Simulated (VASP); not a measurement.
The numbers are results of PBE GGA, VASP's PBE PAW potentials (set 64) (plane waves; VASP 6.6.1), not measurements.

VASP ran on this input.

INCAR:
```
ALGO = Normal
EDIFF = 1E-7
EDIFFG = -0.01
ENCUT = 600
GGA = PE
IBRION = 2
ISIF = 3
ISMEAR = 1
LASPH = .True.
LCHARG = .False.
LMAXMIX = 4
LREAL = .False.
LWAVE = .False.
NELM = 100
NSW = 40
PREC = Accurate
PSTRESS = 150
SIGMA = 0.1
SYSTEM = NbN
```

File KPOINTS:
```
Automatic mesh
0
G
  14 14 14
```

### POSCAR
```
NbN
1
   -0.0000000000     2.1769362158     2.1769362158
    2.1769362158    -0.0000000000     2.1769362158
    2.1769362158     2.1769362158    -0.0000000000
Nb N
1 1
Direct
  1.0000000000   1.0000000000   1.0000000000
  0.5000000000   0.5000000000   0.5000000000
```

POTCAR, in this order: Nb_sv N (PBE.64 set). Program: vasp_std.

Output

OUTCAR:
```
 ion  position               nearest neighbor table
   1  0.000  0.000  0.000-   2 2.18   2 2.18   2 2.18   2 2.18   2 2.18   2 2.18
   2  0.500  0.500  0.500-   1 2.18   1 2.18   1 2.18   1 2.18   1 2.18   1 2.18
  LATTYP: Found a face centered cubic cell.
 ALAT       =     4.3538724316
 Subroutine PRICEL returns:
 Original cell was already a primitive cell.
 Subroutine GETGRP returns: Found 48 space group operations
The static configuration has the point symmetry O_h .
The dynamic configuration has the point symmetry O_h .
 Subroutine INISYM returns: Found 48 space group operations
 Subroutine IBZKPT returns following result:
 Found    104 irreducible k-points:

 Following reciprocal coordinates:
            Coordinates               Weight
  0.000000  0.000000  0.000000      1.000000
  0.071429  0.000000  0.000000      8.000000
  0.142857  0.000000  0.000000      8.000000
  0.214286  0.000000  0.000000      8.000000
  0.285714  0.000000  0.000000      8.000000
  0.357143  0.000000  0.000000      8.000000
  0.428571  0.000000  0.000000      8.000000
  0.500000  0.000000  0.000000      4.000000
  0.071429  0.071429  0.000000      6.000000
  0.142857  0.071429  0.000000     24.000000
  0.214286  0.071429  0.000000     24.000000
  0.285714  0.071429  0.000000     24.000000
  0.357143  0.071429  0.000000     24.000000
  0.428571  0.071429  0.000000     24.000000
  0.500000  0.071429  0.000000     24.000000
 -0.428571  0.071429  0.000000     24.000000
 -0.357143  0.071429  0.000000     24.000000
 -0.285714  0.071429  0.000000     24.000000
 -0.214286  0.071429  0.000000     24.000000
 -0.142857  0.071429  0.000000     24.000000
 -0.071429  0.071429  0.000000     12.000000
  0.142857  0.142857  0.000000      6.000000
  0.214286  0.142857  0.000000     24.000000
  0.285714  0.142857  0.000000     24.000000
...
```

### OSZICAR
```
       N       E                     dE             d eps       ncg     rms          rms(c)
DAV:   1     0.191119527828E+03    0.19112E+03   -0.11404E+04  2704   0.164E+03
DAV:   2    -0.109550551564E+02   -0.20207E+03   -0.19470E+03  3034   0.540E+02
DAV:   3    -0.232133599796E+02   -0.12258E+02   -0.11554E+02  3834   0.112E+02
DAV:   4    -0.239147478811E+02   -0.70139E+00   -0.69822E+00  3977   0.269E+01
DAV:   5    -0.239433518034E+02   -0.28604E-01   -0.28581E-01  4037   0.428E+00    0.132E+01
DAV:   6    -0.206230406518E+02    0.33203E+01   -0.15358E+01  4463   0.398E+01    0.458E+00
DAV:   7    -0.205043345659E+02    0.11871E+00   -0.74183E-01  3860   0.102E+01    0.287E+00
DAV:   8    -0.204958053520E+02    0.85292E-02   -0.17384E-01  3699   0.461E+00    0.900E-01
DAV:   9    -0.204914938177E+02    0.43115E-02   -0.39387E-02  3886   0.210E+00    0.475E-01
DAV:  10    -0.204915984129E+02   -0.10460E-03   -0.21886E-03  3556   0.639E-01    0.171E-01
DAV:  11    -0.204914927464E+02    0.10567E-03   -0.71770E-04  3543   0.279E-01    0.357E-02
DAV:  12    -0.204914925068E+02    0.23957E-06   -0.35961E-05  3863   0.806E-02    0.105E-02
DAV:  13    -0.204914929784E+02   -0.47157E-06   -0.19659E-06  4465   0.199E-02    0.754E-03
DAV:  14    -0.204914933243E+02   -0.34590E-06   -0.22444E-07  2304   0.762E-03    0.127E-03
DAV:  15    -0.204914933724E+02   -0.48099E-07   -0.39265E-08  1732   0.317E-03
   1 F= -.18559757E+02 E0= -.18559519E+02  d E =-.185598E+02
```

### OUTCAR
```
------------------------ aborting loop because EDIFF is reached ----------------------------------------
  FORCE on cell =-STRESS in cart. coord.  units (eV):
  Direction    XX          YY          ZZ          XY          YZ          ZX
  --------------------------------------------------------------------------------------
  Total        1.9259042      1.9259042      1.9259042      0.0000000      0.0000000      0.0000000
  in kB      149.5471554    149.5471554    149.5471554      0.0000000      0.0000000      0.0000000
  external PRESSURE =      -0.4528446 kB  Pullay stress =     150.0000000 kB
  volume of cell :       20.63
      direct lattice vectors                 reciprocal lattice vectors
     0.000000000  2.176936216  2.176936216    -0.229680593  0.229680593  0.229680593
     2.176936216  0.000000000  2.176936216     0.229680593 -0.229680593  0.229680593
     2.176936216  2.176936216  0.000000000     0.229680593  0.229680593 -0.229680593
  FREE ENERGIE OF THE ION-ELECTRON SYSTEM (eV)
  ---------------------------------------------------
  free  energy   TOTEN  =       -20.4914933724 eV

  energy  without entropy=      -20.4907791673  energy(sigma->0) =      -20.49125530
  enthalpy is  TOTEN    =       -18.5597573186 eV   P V=        1.9317360538

 reached required accuracy - stopping structural energy minimisation
```
(Selected blocks of OUTCAR.)

The compound is NbN in the rock salt structure, the cubic δ form, which competes with hexagonal ones. It was relaxed first under an external pressure of 15 GPa. VASP warned that the highest band is occupied, so more bands are needed.
